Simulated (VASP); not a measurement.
Level of theory: PBE GGA, VASP's PBE PAW potentials (set 64) (plane waves; VASP).

VASP ran on this input.

File KPOINTS:
```
Automatic
0
gamma
11 11 6
```

POSCAR:
```
MnAs
1.0
  1.8104810000  -3.2532210000   0.0000000000
  1.8104810000   3.2532210000   0.0000000000
  0.0000000000   0.0000000000   5.6994760000
Mn As
2 2
Cart
  0.0000000000   0.0000000000   2.8497380000
  0.0000000000   0.0000000000   0.0000000000
  1.8104810000   1.0844091688   1.4248690000
  1.9043182302  -1.0844091688   4.2746070000
```

INCAR:
```
SYSTEM = MnAs
PREC = Accurate
ENCUT = 400
EDIFF = 1E-6
NELM = 100
ALGO = Normal
LREAL = .FALSE.
LASPH = .TRUE.
ISMEAR = 1
SIGMA = 0.1
GGA = PE
LMAXMIX = 4
ISPIN = 2
MAGMOM = 3.6 3.6 0.0 0.0
LORBIT = 10
LWAVE = .FALSE.
LCHARG = .FALSE.
ISIF = 2
```

POTCAR, in this order: Mn_pv As (PBE.64 set). Program: vasp_std.

What VASP printed:

### OUTCAR
```
 ion  position               nearest neighbor table
   1  0.000  0.000  0.500-   4 2.48   3 2.55   3 2.55   3 2.59   4 2.60   4 2.61   2 2.85   2 2.85
  LATTYP: Found a base centered orthorhombic cell.
 ALAT       =     3.6209620000
 B/A-ratio  =     1.7968821545
 C/A-ratio  =     1.5740225940
 Subroutine PRICEL returns:
 Original cell was already a primitive cell.
 Subroutine GETGRP returns: Found  2 space group operations
The static configuration has the point symmetry C_1 .
 The point group associated with its full space group is C_1h.
The dynamic configuration has the point symmetry C_1 .
The overall configuration has the point symmetry C_1 .
 Subroutine INISYM returns: Found  2 space group operations
 Subroutine IBZKPT returns following result:
 Found    244 irreducible k-points:

 Following reciprocal coordinates:
            Coordinates               Weight
  0.000000  0.000000  0.000000      1.000000
  0.090909  0.000000  0.000000      2.000000
  0.000000  0.090909  0.000000      2.000000
  0.181818 -0.000000  0.000000      2.000000
 -0.000000  0.181818  0.000000      2.000000
  0.272727  0.000000  0.000000      2.000000
  0.000000  0.272727  0.000000      2.000000
  0.363636  0.000000  0.000000      2.000000
  0.000000  0.363636  0.000000      2.000000
  0.454545 -0.000000  0.000000      2.000000
 -0.000000  0.454545  0.000000      2.000000
  0.090909  0.090909  0.000000      2.000000
  0.181818  0.090909  0.000000      2.000000
  0.090909  0.181818  0.000000      2.000000
  0.272727  0.090909  0.000000      2.000000
  0.090909  0.272727  0.000000      2.000000
  0.363636  0.090909  0.000000      2.000000
  0.090909  0.363636  0.000000      2.000000
  0.454545  0.090909  0.000000      2.000000
  0.090909  0.454545  0.000000      2.000000
 -0.454545  0.090909  0.000000      2.000000
  0.090909 -0.454545  0.000000      2.000000
 -0.363636  0.090909  0.000000      2.000000
  0.090909 -0.363636  0.000000      2.000000
 -0.272727  0.090909  0.000000      2.000000
  0.090909 -0.272727  0.000000      2.000000
 -0.181818  0.090909  0.000000      2.000000
  0.090909 -0.181818  0.000000      2.000000
 -0.090909  0.090909  0.000000      2.000000
  0.181818  0.181818  0.000000      2.000000
  0.272727  0.181818  0.000000      2.000000
  0.181818  0.272727  0.000000      2.000000
  0.363636  0.181818  0.000000      2.000000
  0.181818  0.363636  0.000000      2.000000
  0.454545  0.181818  0.000000      2.000000
  0.181818  0.454545  0.000000      2.000000
 -0.454545  0.181818  0.000000      2.000000
  0.181818 -0.454545  0.000000      2.000000
 -0.363636  0.181818  0.000000      2.000000
  0.181818 -0.363636  0.000000      2.000000
   k-points           NKPTS =    244   k-points in BZ     NKDIM =    244   number of bands    NBANDS=     26
   number of dos      NEDOS =    301   number of ions     NIONS =      4
   total plane-waves  NPLWV =  23040
   dimension x,y,z NGX =    24 NGY =   24 NGZ =   40
   dimension x,y,z NGXF=    48 NGYF=   48 NGZF=   80
   ions per type =               2   2
   PREC   = accura    normal or accurate (medium, high low for compatibility)
   ISTART =      0    job   : 0-new  1-cont  2-samecut
   ICHARG =      2    charge: 1-file 2-atom 10-const
   ISPIN  =      2    spin polarized calculation?
   LNONCOLLINEAR =      F non collinear calculations
   LSORBIT =      F    spin-orbit coupling
   INIWAV =      1    electr: 0-lowe 1-rand  2-diag
   ENCUT  =  400.0 eV  29.40 Ry    5.42 a.u.   6.07  6.07  9.29*2*pi/ulx,y,z
   NELM   =    100;   NELMIN=  2; NELMDL= -5     # of ELM steps
   EDIFF  = 0.1E-05   stopping-criterion for ELM
...
```

**OSZICAR**
```
       N       E                     dE             d eps       ncg     rms          rms(c)
DAV:   1     0.294936777182E+03    0.29494E+03   -0.17344E+04 28424   0.123E+03
DAV:   2    -0.130158661353E+02   -0.30795E+03   -0.29552E+03 25808   0.369E+02
DAV:   3    -0.304873998969E+02   -0.17472E+02   -0.16999E+02 29208   0.945E+01
DAV:   4    -0.308542174568E+02   -0.36682E+00   -0.36544E+00 27830   0.131E+01
DAV:   5    -0.308588684521E+02   -0.46510E-02   -0.46496E-02 28436   0.174E+00    0.174E+01
DAV:   6    -0.317047284724E+02   -0.84586E+00   -0.35894E+01 26648   0.613E+01    0.214E+01
DAV:   7    -0.280816370630E+02    0.36231E+01   -0.15077E+01 26326   0.433E+01    0.540E+00
DAV:   8    -0.281823201450E+02   -0.10068E+00   -0.99259E-01 26796   0.553E+00    0.299E+00
DAV:   9    -0.281756401765E+02    0.66800E-02   -0.15938E-01 27324   0.336E+00    0.133E+00
DAV:  10    -0.281788687586E+02   -0.32286E-02   -0.21869E-02 26648   0.956E-01    0.670E-01
DAV:  11    -0.281807278228E+02   -0.18591E-02   -0.72776E-03 27540   0.712E-01    0.182E-01
DAV:  12    -0.281808747977E+02   -0.14697E-03   -0.77224E-04 30186   0.230E-01    0.480E-02
DAV:  13    -0.281808815495E+02   -0.67518E-05   -0.59182E-05 26402   0.518E-02    0.215E-02
DAV:  14    -0.281808850593E+02   -0.35098E-05   -0.11799E-05 27624   0.239E-02    0.772E-03
DAV:  15    -0.281808844982E+02    0.56105E-06   -0.13728E-06 17870   0.970E-03
   1 F= -.28180884E+02 E0= -.28180977E+02  d E =0.278669E-03  mag=     6.1445
```

OUTCAR:
```
------------------------ aborting loop because EDIFF is reached ----------------------------------------
  FORCE on cell =-STRESS in cart. coord.  units (eV):
  Direction    XX          YY          ZZ          XY          YZ          ZX
  --------------------------------------------------------------------------------------
  Total       -0.3767250     -1.6527459     -2.1371321      0.4511730      0.0000000      0.0000000
  in kB       -8.9900586    -39.4406628    -50.9999184     10.7666643      0.0000000      0.0000000
  external PRESSURE =     -33.1435466 kB  Pullay stress =       0.0000000 kB
  volume of cell :       67.14
      direct lattice vectors                 reciprocal lattice vectors
     1.810481000 -3.253221000  0.000000000     0.276169703 -0.153693831  0.000000000
     1.810481000  3.253221000  0.000000000     0.276169703  0.153693831  0.000000000
     0.000000000  0.000000000  5.699476000     0.000000000  0.000000000  0.175454726
 POSITION                                       TOTAL-FORCE (eV/Angst)
 -----------------------------------------------------------------------------------
      0.00000      0.00000      2.84974         0.296318      0.030472     -0.037528
      0.00000      0.00000      0.00000         0.296318      0.030472      0.037528
      1.81048      1.08441      1.42487         0.060678      0.151808      0.000000
      1.90432     -1.08441      4.27461        -0.653315     -0.212753      0.000000
 -----------------------------------------------------------------------------------
    total drift:                                0.000089      0.000009      0.000000
  FREE ENERGIE OF THE ION-ELECTRON SYSTEM (eV)
  ---------------------------------------------------
  free  energy   TOTEN  =       -28.1808844982 eV

  energy  without entropy=      -28.1811631675  energy(sigma->0) =      -28.18097739

 total charge

# of ion       s       p       d       tot
------------------------------------------
    1        0.281   6.243   5.068  11.592
    2        0.281   6.243   5.068  11.592
    3        1.226   1.514   0.051   2.791
    4        1.226   1.515   0.052   2.793
--------------------------------------------------
tot          3.014  15.516  10.239  28.769

 magnetization (x)

# of ion       s       p       d       tot
------------------------------------------
    1        0.036   0.023   3.083   3.142
    2        0.036   0.023   3.083   3.142
    3        0.009  -0.142   0.007  -0.126
    4        0.009  -0.143   0.008  -0.126
--------------------------------------------------
tot          0.089  -0.238   6.180   6.032
```
(Selected blocks of OUTCAR.)

The moments were started parallel, and other spin orders were not tried in this run.

The compound is MnAs in the NiAs type structure. The cell was not relaxed at this level, atoms are displaced from their ideal sites. The run is one of a series of settings (KPOINTS 11×11×6 Γ-centred mesh against the base run), some of them coarse on purpose.
